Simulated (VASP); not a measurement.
# LaTl (Fm-3m) in VASP: further runs

Runs on LaTl. Level: PBE. Tasks: relaxation of cell and atoms, single point.

Everything below comes from runs of VASP 6.6.1. Logs are shortened: lines on timing, memory, paths and dates and some standing lists are left out, and cuts for length are marked.

## Step 1: The cell of the first run

It takes space group Fm-3m (No. 225, cubic). Conventional cell: a = 6.571 Å, b = 6.571 Å, c = 6.571 Å, α = 90.00°, β = 90.00°, γ = 90.00°. La (site symmetry m-3m) has 6 Tl at 3.29 Å within 4.3 Å. Within 4.3 Å of Tl (site symmetry m-3m) lie 6 La at 3.29 Å.

## Step 2: Relaxation of cell and atoms, PBE, target pressure 20 GPa, at which the enthalpy is minimised

File INCAR:

```
SYSTEM = LaTl
PREC = Accurate ; ENCUT = 500
EDIFF = 1E-7 ; ISMEAR = -1
SIGMA = 0.1 ; LREAL = .False.
LASPH = .True. ; NELM = 200
ALGO = Normal ; ISIF = 3
LWAVE = .False. ; LCHARG = .False.
GGA = PE ; IBRION = 2
NSW = 80 ; EDIFFG = -0.03
PSTRESS = 200.0 ; GGA_COMPAT = .False.
NELMIN = 4 ; LMAXMIX = 6
```

File KPOINTS:

```
Automatic mesh
0
Gamma
  9 9 9
  0 0 0
```

File POSCAR:

```
LaTl
1.0
    0.0000000000      3.2852840000      3.2852840000
    3.2852840000      0.0000000000      3.2852840000
    3.2852840000      3.2852840000      0.0000000000
La Tl
1 1
Direct
    0.0000000000      0.0000000000      0.0000000000
    0.5000000000      0.5000000000      0.5000000000
```

Potentials or basis: VASP PAW PBE potentials, release 64 (La, Tl_d).

Launch:

```bash
$ cat potpaw_PBE.64/La/POTCAR potpaw_PBE.64/Tl_d/POTCAR > POTCAR
$ mpirun -np 1 vasp_std > vasp.out
```

OUTCAR:

```text
SYSTEM = LaTl
   PREC = Accurate
   ENCUT = 500
   EDIFF = 1E-7
   ISMEAR = -1
   LREAL = .False.
   LASPH = .True.
   NELM = 200
   ISIF = 3
   GGA = PE
   IBRION = 2
   NSW = 80
   EDIFFG = -0.03
   PSTRESS = 200.0
   NELMIN = 4

 ion  position               nearest neighbor table
   1  0.000  0.000  0.000-   2 3.29   2 3.29   2 3.29   2 3.29   2 3.29   2 3.29
   2  0.500  0.500  0.500-   1 3.29   1 3.29   1 3.29   1 3.29   1 3.29   1 3.29

  LATTYP: Found a face centered cubic cell.
 ALAT       =     6.5705680000

  Lattice vectors:

 A1 = (   0.0000000000,   3.2852840000,   3.2852840000)
 A2 = (   3.2852840000,   0.0000000000,   3.2852840000)
 A3 = (   3.2852840000,   3.2852840000,   0.0000000000)

Analysis of symmetry for initial positions (statically):
=====================================================================
 Subroutine PRICEL returns:
 Original cell was already a primitive cell.

 Routine SETGRP: Setting up the symmetry group for a
 face centered cubic supercell.

 Subroutine GETGRP returns: Found 48 space group operations
 (whereof 48 operations were pure point group operations)
 out of a pool of 48 trial point group operations.

The static configuration has the point symmetry O_h .

Analysis of symmetry for dynamics (positions and initial velocities):
=====================================================================
 Subroutine PRICEL returns:
 Original cell was already a primitive cell.

 Routine SETGRP: Setting up the symmetry group for a
 face centered cubic supercell.

 Subroutine GETGRP returns: Found 48 space group operations
 (whereof 48 operations were pure point group operations)
 out of a pool of 48 trial point group operations.

The dynamic configuration has the point symmetry O_h .

 Subroutine INISYM returns: Found 48 space group operations
 (whereof 48 operations are pure point group operations),
 and found     1 'primitive' translations

----------------------------------------------------------------------------------------

                                     Primitive cell

  volume of cell :      70.9167

  direct lattice vectors                    reciprocal lattice vectors
     0.000000000  3.285284000  3.285284000    -0.152193844  0.152193844  0.152193844
     3.285284000  0.000000000  3.285284000     0.152193844 -0.152193844  0.152193844
     3.285284000  3.285284000  0.000000000     0.152193844  0.152193844 -0.152193844

  length of vectors
     4.646093189  4.646093189  4.646093189     0.263607470  0.263607470  0.263607470

  position of ions in fractional coordinates (direct lattice)
     0.000000000  0.000000000  0.000000000
     0.500000000  0.500000000  0.500000000

[... 30 lines left out ...]

 Following reciprocal coordinates:
            Coordinates               Weight
  0.000000  0.000000  0.000000      1.000000
  0.111111  0.000000  0.000000      8.000000
  0.222222  0.000000  0.000000      8.000000
  0.333333  0.000000  0.000000      8.000000
  0.444444  0.000000  0.000000      8.000000
  0.111111  0.111111  0.000000      6.000000
[... 16 lines left out ...]
 -0.333333  0.333333  0.000000     12.000000
  0.444444  0.444444  0.000000      6.000000
 [... further k-points ...]
   k-points           NKPTS =     35   k-points in BZ     NKDIM =     35   number of bands    NBANDS=     16
   number of dos      NEDOS =    301   number of ions     NIONS =      2
   total plane-waves  NPLWV =  46656
   dimension x,y,z NGX =    36 NGY =   36 NGZ =   36
   dimension x,y,z NGXF=    72 NGYF=   72 NGZF=   72
   ions per type =               1   1
   NGX,Y,Z   is equivalent  to a cutoff of  12.88, 12.88, 12.88 a.u.
   NGXF,Y,Z  is equivalent  to a cutoff of  25.76, 25.76, 25.76 a.u.
 SYSTEM =  LaTl
   PREC   = accura    normal or accurate (medium, high low for compatibility)
   ISTART =      0    job   : 0-new  1-cont  2-samecut
   ICHARG =      2    charge: 1-file 2-atom 10-const
   ISPIN  =      1    spin polarized calculation?
   LNONCOLLINEAR =      F non collinear calculations
   LSORBIT =      F    spin-orbit coupling
   LASPH  =      T    aspherical Exc in radial PAW
   ENCUT  =  500.0 eV  36.75 Ry    6.06 a.u.   8.47  8.47  8.47*2*pi/ulx,y,z
   NELM   =    200;   NELMIN=  4; NELMDL= -5     # of ELM steps
   EDIFF  = 0.1E-06   stopping-criterion for ELM
   LREAL  =      F    real-space projection
   EDIFFG = -.3E-01   stopping-criterion for IOM
   NSW    =     80    number of steps for IOM
   IBRION =      2    ionic relax: 0-MD 1-quasi-New 2-CG
   NFREE  =      1    steps in history (QN), initial steepest desc. (CG)
   ISIF   =      3    stress and relaxation
   ISYM   =      2    0-nonsym 1-usesym 2-fastsym
   POTIM  = 0.5000    time-step for ionic-motion
   TEBEG  =    0.0;   TEEND  =   0.0 temperature during run
   PSTRESS=  200.0 pullay stress
   NELECT =      24.0000    total number of electrons
   NUPDOWN=      -1.0000    fix difference up-down
   EMIN   =  10.00;   EMAX   =-10.00  energy-range for DOS
   EFERMI =   0.00;   METHOD = LEGACY
   ISMEAR =    -1;   SIGMA  =   0.10  broadening in eV -4-tet -1-fermi 0-gaus
   EFERMI_NEDOS =   21; number of points for ismear=-14 and -15
   IALGO  =     38    algorithm
   IMIX   =      4    mixing-type and parameters
     AMIX     =   0.40;   BMIX     =  1.00
     AMIX_MAG =   1.60;   BMIX_MAG =  1.00
  volume/ion in A,a.u.               =      35.46       239.28
  Fermi-wavevector in a.u.,A,eV,Ry     =   1.140851  2.155896 17.708546  1.301541
  Thomas-Fermi vector in A             =   2.277552
   LORBIT       =      0    0 simple, 1 ext, 2 COOP (PROOUT), +10 PAW based schemes
   GGA     = PE    functional components
   LHFCALC =     F    Hartree Fock is set to
   AEXX    =    0.0000 exact exchange contribution
   IVDW    =     0    specifies the selected vdW correction
   LEPSILON=     F    determine dielectric tensor
   LRPA    =     F    only Hartree local field effects (RPA)
 conjugate gradient relaxation of ions
 non-spin polarized calculation
  energy-cutoff  :      500.00
  volume of cell :       70.92
 maximum number of plane-waves:      1823
 NGX is ok and might be reduce to    36
   NGX = 17   NGY = 17   NGZ = 17

--------------------------------------- Ionic step        1  -------------------------------------------

 number of electron      23.9999998 magnetization

 Free energy of the ion-electron system (eV)
  ---------------------------------------------------
  ext. energy  EPLUGINS =         0.00000000
  ---------------------------------------------------
  free energy    TOTEN  =        -7.45345887 eV

  energy without entropy =       -7.32380902  energy(sigma->0) =       -7.38863395

 E-fermi :   6.2468     XC(G=0):  -9.4422

 val. band max:        6.2436131669   @ k =  -0.3333   0.3333   0.1111
 cond. band min:       6.2889428333   @ k =   0.4444   0.3333   0.1111
 fundamental gap:      0.0453296665
 Fermi energy:         6.2467839493
[... 1072 lines left out ...]
--------------------------------------- Ionic step        5  -------------------------------------------

 number of electron      23.9999999 magnetization

 Free energy of the ion-electron system (eV)
  ---------------------------------------------------
  ext. energy  EPLUGINS =         0.00000000
  ---------------------------------------------------
  free energy    TOTEN  =        -6.60045061 eV

  energy without entropy =       -6.47868992  energy(sigma->0) =       -6.53957027

 E-fermi :   8.6982     XC(G=0): -10.5623

 val. band max:        8.6638183315   @ k =  -0.3333   0.4444   0.2222
 cond. band min:       8.6993250286   @ k =   0.4444   0.3333   0.1111
 fundamental gap:      0.0355066971
 Fermi energy:         8.6982331817
[... 489 lines left out ...]
  energy  without entropy=       -6.4786899230  energy(sigma->0) =       -6.53957027

  enthalpy is  TOTEN    =         0.3136554755 eV   P V=        6.9141060845

 reached required accuracy - stopping structural energy minimisation
```

OSZICAR:

```text
N       E                     dE             d eps       ncg     rms          rms(c)
DAV:   1     0.233266693968E+03    0.23327E+03   -0.95128E+03  1128   0.193E+03
DAV:   2     0.186383541021E+02   -0.21463E+03   -0.21091E+03  1832   0.296E+02
DAV:   3    -0.633934852239E+01   -0.24978E+02   -0.23701E+02  1696   0.137E+02
[... 57 lines left out ...]
DAV:   4    -0.660042307815E+01   -0.77958E-05   -0.81341E-04  1792   0.208E-01    0.686E-02
DAV:   5    -0.660044656886E+01   -0.23491E-04   -0.12415E-04  1728   0.894E-02    0.189E-02
DAV:   6    -0.660045193770E+01   -0.53688E-05   -0.13077E-05  1960   0.388E-02    0.637E-03
DAV:   7    -0.660045061933E+01    0.13184E-05   -0.21689E-06  1872   0.142E-02    0.124E-03
DAV:   8    -0.660045060897E+01    0.10357E-07   -0.56078E-08  1152   0.222E-03
   5 F= 0.31365548E+00 E0= 0.37453582E+00  d E =-.108543E+01
```

It took 3.2 min on 1 thread of Intel Xeon (Emerald Rapids), shared host; peak memory 0.26 GiB.

What came out:

```
Free energy                                                : -6.6005 eV
Relaxed volume                                             : 27.69 Å³/atom
Relaxed cell                                               : a = 4.279 Å, b = 4.279 Å, c = 4.279 Å, α = 60.00°, β = 60.00°, γ = 60.00°
Space group after relaxing (to 0.1 Å)                      : Fm-3m (No. 225)
Energy change on relaxing (the run minimises the enthalpy) : +426.5 meV/atom
Ionic steps                                                : 5
Pressure after relaxing                                    : 20.0 GPa
Band gap on the k mesh                                     : zero (bands 12 and 13 overlap by 2.29 eV)
```

The path:
| step | energy change (eV) | largest force (eV/Å) | pressure (GPa) | volume (Å³) |
| --- | --- | --- | --- | --- |
| 1 | 0.0000 | 0.0000 | 1.20 | 70.92 |
| 2 | 7.6381 | 0.0000 | 123.24 | 36.21 |
| 3 | 0.6674 | 0.0000 | 16.88 | 57.00 |
| 4 | 0.7885 | 0.0000 | 18.94 | 55.92 |
| 5 | 0.8530 | 0.0000 | 20.00 | 55.39 |

Final structure:
```cif
data_structure
_symmetry_space_group_name_H-M 'P 1'
_symmetry_Int_Tables_number 1
_cell_length_a 4.2787
_cell_length_b 4.2787
_cell_length_c 4.2787
_cell_angle_alpha 60.000
_cell_angle_beta 60.000
_cell_angle_gamma 60.000
_cell_volume 55.39
loop_
_atom_site_label
_atom_site_type_symbol
_atom_site_fract_x
_atom_site_fract_y
_atom_site_fract_z
_atom_site_occupancy
La1 La 0.00000 0.00000 0.00000 1
Tl1 Tl 0.50000 0.50000 0.50000 1
```

Levels at points of the mesh, in eV from the Fermi level:
| k point | band 8 | band 9 | band 10 | band 11 | band 12 | band 13 | band 14 | band 15 | band 16 |
| --- | --- | --- | --- | --- | --- | --- | --- | --- | --- |
| (0.00, 0.00, 0.00) | -11.62 | -11.62 | -7.85 | 1.70 | 1.70 | 1.70 | 1.88 | 1.88 | 1.88 |

Caveat: the cell is relaxed towards a set pressure, so the run minimises the enthalpy, not the energy; the volume moved by over 15 % at a fixed basis, so the end points are rough; spin-orbit coupling is left out, which moves the levels of the heavy elements.

## Step 3: Single point, PBE

This run uses another cell than the first one, of 27.72 Å³/atom.

File INCAR:

```
PREC     = Accurate       # precision mode
ENCUT    = 500            # plane-wave cutoff, eV
EDIFF    = 1E-6           # SCF threshold, eV
ISMEAR   = -1             # smearing method
SIGMA    = 0.1            # smearing width, eV
LREAL    = False          # projectors in reciprocal space
LASPH    = True           # aspherical terms in the spheres
NELM     = 200            # most SCF steps
ALGO     = Normal         # electronic algorithm
ISIF     = 2              # what is computed and relaxed
LWAVE    = False          # write WAVECAR
LCHARG   = False          # write CHGCAR
GGA      = PE             # functional
NBANDS   = 19             # bands
GGA_COMPAT= False        
LMAXMIX  = 6              # l up to which the mixer works
```

File KPOINTS:

```
Automatic mesh
0
Gamma
  9 9 9
```

File POSCAR:

```
LaTl
1.0
    0.0000000000      3.0266127228      3.0266127228
    3.0266127228      0.0000000000      3.0266127228
    3.0266127228      3.0266127228      0.0000000000
La Tl
1 1
Direct
    0.0000000000      0.0000000000      0.0000000000
    0.5000000000      0.5000000000      0.5000000000
```

Potentials or basis: VASP PAW PBE potentials, release 64 (La, Tl_d).

Launch:

```bash
$ cat potpaw_PBE.64/La/POTCAR potpaw_PBE.64/Tl_d/POTCAR > POTCAR
$ mpirun -np 1 vasp_std > vasp.out
```

Wall time 26 s (1 thread of Intel Xeon 8481C, shared host); peak memory 0.21 GiB.

The run converged. Its results:

- Free energy: -6.6039 eV
- Pressure: 19.8 GPa
- Band gap on the k mesh: zero (bands 12 and 13 overlap by 2.29 eV)

Levels at points of the mesh, in eV from the Fermi level:
```tsv
k point	band 8	band 9	band 10	band 11	band 12	band 13	band 14	band 15	band 16	band 17
(0.00, 0.00, 0.00)	-11.62	-11.62	-7.85	1.70	1.70	1.70	1.87	1.87	1.87	2.08
```

Caveat: the cell stands under pressure; spin-orbit coupling is left out, which moves the levels of the heavy elements.

## Step 4: Single point, PBE

File INCAR:

```
PREC = Accurate
ENCUT = 500
EDIFF = 1E-6
ISMEAR = -1
SIGMA = 0.1
LREAL = F
LASPH = T
NELM = 200
ALGO = Normal
ISIF = 2
LWAVE = F
LCHARG = F
GGA = PE
NBANDS = 19
GGA_COMPAT = F
LMAXMIX = 6
```

File KPOINTS:

```
regular mesh
0
Gamma
  9 9 9
```

File POSCAR:

```
LaTl
1.0
    0.0000000000      3.2852840000      3.2852840000
    3.2852840000      0.0000000000      3.2852840000
    3.2852840000      3.2852840000      0.0000000000
La Tl
1 1
Direct
    0.0000000000      0.0000000000      0.0000000000
    0.5000000000      0.5000000000      0.5000000000
```

Launch:

```bash
$ cat potpaw_PBE.64/La/POTCAR potpaw_PBE.64/Tl_d/POTCAR > POTCAR
$ mpirun -np 1 vasp_std > vasp.out
```

Run time: 72 s. Hardware: 1 thread of Intel Xeon 8481C, shared host; peak memory 0.24 GiB.

Results (log left out):

| Quantity | Value |
| --- | --- |
| Free energy | -7.4535 eV |
| Pressure | 1.2 GPa |
| Band gap on the k mesh | zero (bands 12 and 13 overlap by 1.59 eV) |

Levels at points of the mesh, in eV from the Fermi level:
```tsv
k point	band 9	band 10	band 11	band 12	band 13	band 14	band 15	band 16
(0.00, 0.00, 0.00)	-11.22	-7.22	1.23	1.23	1.23	1.55	1.56	1.56
```

Caveat: spin-orbit coupling is left out, which moves the levels of the heavy elements.

## Step 5: Summary

```csv
task,cell,gap on the mesh (eV),pressure (GPa)
relaxation of cell and atoms,"relaxed to 20 GPa from a = 4.646 Å, angles 60.0°, 2 atoms",none,20.0
single point,"a = 4.280 Å, angles 60.0°, 2 atoms",none,19.8
single point,"a = 4.646 Å, angles 60.0°, 2 atoms",none,1.2
```

Alike in all rows: level PBE; potentials or basis VASP PAW PBE potentials, release 64 (La, Tl_d); no spin polarisation; k mesh 9 × 9 × 9; cutoff (eV) 500; smearing fermi-dirac 0.1 eV.

Caveats: spin-orbit coupling is left out, which moves the levels of the heavy elements; the cell is relaxed towards a set pressure, so the run minimises the enthalpy, not the energy (at least some runs); the volume moved by over 15 % at a fixed basis, so the end points are rough (at least some runs); the cell stands under pressure (at least some runs).

Total energies depend on the potentials used, so only differences within one code and one set of settings carry meaning.

The gap in the log of VASP goes by the Fermi energy; the results here count the filled bands.